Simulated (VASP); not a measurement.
Computed with PBE GGA + U (Dudarev), VASP's PBE PAW potentials (set 64) (plane waves; VASP 6.6.1).

Input for VASP

KPOINTS:
```
Automatic mesh
0
Gamma
11 11 11
0 0 0
```

File POSCAR:
```
NiAl
1
    2.8900000000     0.0000000000     0.0000000000
    0.0000000000     2.8900000000     0.0000000000
    0.0000000000     0.0000000000     2.8900000000
Al Ni
1 1
Direct
  0.5000000000   0.5000000000   0.5000000000
  0.0000000000   0.0000000000   0.0000000000
```

INCAR:
```
# general
SYSTEM    = NiAl
PREC      = Accurate
ENCUT     = 400
LREAL     = F
LASPH     = T

# electronic loop
EDIFF     = 1E-6
NELM      = 100
ALGO      = Normal
LMAXMIX   = 4

# smearing
ISMEAR    = 1
SIGMA     = 0.1

# functional
GGA       = PE

# DFT+U
LDAU      = T
LDAUTYPE  = 2
LDAUL     = -1 2
LDAUU     = 0 6.0
LDAUJ     = 0 0
LDAUPRINT = 1

# ions
ISIF      = 2

# output
LWAVE     = F
LCHARG    = F
LORBIT    = 10
```

POTCAR, in this order: Al Ni (PBE.64 set). Program: vasp_std.

What VASP printed:

File OSZICAR:
```
       N       E                     dE             d eps       ncg     rms          rms(c)
DAV:   1     0.376058053341E+02    0.37606E+02   -0.48496E+03  1160   0.112E+03
DAV:   2    -0.636331961351E+01   -0.43969E+02   -0.41773E+02  1136   0.185E+02
DAV:   3    -0.744194618040E+01   -0.10786E+01   -0.10755E+01  1308   0.398E+01
DAV:   4    -0.745529193789E+01   -0.13346E-01   -0.13343E-01  1260   0.398E+00
DAV:   5    -0.745566222951E+01   -0.37029E-03   -0.37029E-03  1230   0.683E-01    0.743E+00
DAV:   6    -0.767777638880E+01   -0.22211E+00   -0.11910E+01  1230   0.632E+01    0.604E+00
DAV:   7    -0.707080585687E+01    0.60697E+00   -0.39015E+00  1246   0.384E+01    0.167E+00
DAV:   8    -0.705930103403E+01    0.11505E-01   -0.78709E-02  1196   0.244E+00    0.523E-01
DAV:   9    -0.705789598051E+01    0.14051E-02   -0.11687E-02  1380   0.181E+00    0.883E-02
DAV:  10    -0.705796978240E+01   -0.73802E-04   -0.26216E-04  1248   0.236E-01    0.398E-02
DAV:  11    -0.705798068365E+01   -0.10901E-04   -0.61909E-05  1258   0.152E-01    0.467E-03
DAV:  12    -0.705798028154E+01    0.40211E-06   -0.29611E-06   848   0.280E-02
   1 F= -.70579803E+01 E0= -.70578760E+01  d E =-.312853E-03
```

**OUTCAR**
```
------------------------ aborting loop because EDIFF is reached ----------------------------------------
  FORCE on cell =-STRESS in cart. coord.  units (eV):
  Direction    XX          YY          ZZ          XY          YZ          ZX
  --------------------------------------------------------------------------------------
  Total       -1.1101683     -1.1101683     -1.1101683      0.0000000     -0.0000000      0.0000000
  in kB      -73.6895435    -73.6895435    -73.6895435      0.0000000     -0.0000000      0.0000000
  external PRESSURE =     -73.6895435 kB  Pullay stress =       0.0000000 kB
  volume of cell :       24.14
      direct lattice vectors                 reciprocal lattice vectors
     2.890000000  0.000000000  0.000000000     0.346020761  0.000000000  0.000000000
     0.000000000  2.890000000  0.000000000     0.000000000  0.346020761  0.000000000
     0.000000000  0.000000000  2.890000000     0.000000000  0.000000000  0.346020761
 POSITION                                       TOTAL-FORCE (eV/Angst)
 -----------------------------------------------------------------------------------
      1.44500      1.44500      1.44500         0.000000      0.000000      0.000000
      0.00000      0.00000      0.00000         0.000000      0.000000      0.000000
 -----------------------------------------------------------------------------------
    total drift:                               -0.000000      0.000000      0.000000
  FREE ENERGIE OF THE ION-ELECTRON SYSTEM (eV)
  ---------------------------------------------------
  free  energy   TOTEN  =        -7.0579802815 eV

  energy  without entropy=       -7.0576674281  energy(sigma->0) =       -7.05787600

 total charge

# of ion       s       p       d       tot
------------------------------------------
    1        0.384   0.394   0.000   0.778
    2        0.442   0.457   8.801   9.699
--------------------------------------------------
tot          0.826   0.851   8.801  10.478
```
(Selected blocks of OUTCAR.)

The compound is NiAl in the CsCl type structure. The cell was not relaxed at this level. A U of 6 eV on the Ni d shell suits localised d electrons, as in oxides, and not an itinerant metal like NiAl, so the run tests the setting and its pressure and d filling are no prediction for the compound. The run is one of a series of settings (LDAU = .TRUE., LDAUJ = 0 0, LDAUL = -1 2, LDAUTYPE = 2, LDAUU = 0 6.0 against the base run), some of them coarse on purpose. The run is not spin-polarised, so no magnetic state was tried. The electron count is odd and the run is not spin-polarised, which forces a metal.
